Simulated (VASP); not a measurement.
Method: PBEsol GGA, VASP's PBE PAW potentials (set 64) (plane waves; VASP).

The input files of a VASP run:

### INCAR
```
! general
SYSTEM  = TiPbO3
PREC    = Accurate
ENCUT   = 400
LREAL   = F   ! projection in real space or not
LASPH   = T   ! aspherical one-centre terms

! electronic loop
EDIFF   = 1E-6
NELM    = 100   ! most electronic steps
ALGO    = Normal
LMAXMIX = 4   ! l cut-off of mixed one-centre charges

! smearing
ISMEAR  = 0   ! Gaussian
SIGMA   = 0.01   ! width (eV)

! functional
GGA     = PS   ! PBEsol

! ions
ISIF    = 2

! output
LWAVE   = F
LCHARG  = F
```

**KPOINTS**
```
Automatic mesh
0
Gamma
6 6 6
0 0 0
```

### POSCAR
```
TiPbO3
1
    3.9690500000     0.0000000000     0.0000000000
    0.0000000000     3.9690500000     0.0000000000
    0.0000000000     0.0000000000     3.9690500000
Ti Pb O
1 1 3
Direct
  0.5000000000   0.5000000000   0.5000000000
  0.0000000000   0.0000000000   0.0000000000
  0.5000000000   0.0000000000   0.5000000000
  0.0000000000   0.5000000000   0.5000000000
  0.5000000000   0.5000000000   0.0000000000
```

POTCAR, in this order: Ti_sv Pb_d O (PBE.64 set). Program: vasp_std.

At this cut-off the stress carries a Pulay error, which pulls relaxed volumes low. Unless said otherwise, spin-orbit coupling is left out, though it shifts the bands of the heavy elements here.

Task: Predict the energy per atom (σ→0), pressure, band gap (on the k-mesh).

Result: 
| Quantity | Result |
|---|---|
| energy per atom (σ→0) | -7.947 eV/atom |
| band gap (on the k-mesh) | 1.61 eV |
| pressure | -11.43 GPa |

File OSZICAR:
```
...
DAV:  10    -0.397377591818E+02    0.10239E-01   -0.12197E-01  1394   0.328E+00    0.325E-01
DAV:  11    -0.397369789967E+02    0.78019E-03   -0.14627E-02  1502   0.845E-01    0.926E-02
DAV:  12    -0.397369340025E+02    0.44994E-04   -0.19832E-03  1486   0.452E-01    0.810E-02
DAV:  13    -0.397368398477E+02    0.94155E-04   -0.91976E-04  1308   0.289E-01    0.948E-03
DAV:  14    -0.397368396972E+02    0.15051E-06   -0.56582E-05  1484   0.798E-02    0.985E-03
DAV:  15    -0.397368385614E+02    0.11358E-05   -0.82992E-06  1276   0.335E-02    0.345E-03
DAV:  16    -0.397368385375E+02    0.23880E-07   -0.11409E-06   710   0.113E-02
   1 F= -.39736839E+02 E0= -.39736839E+02  d E =-.586162E-34
```

The structure comes from a computed database's TiPbO3 entry (Pm-3m). This is the cubic perovskite PbTiO3, the high-temperature paraelectric phase; at low temperature it is unstable to the polar tetragonal phase, and here symmetry holds the atoms in place. The cell was not relaxed at this level. The run is one of a series of settings (GGA = PS against the base run), some of them coarse on purpose.
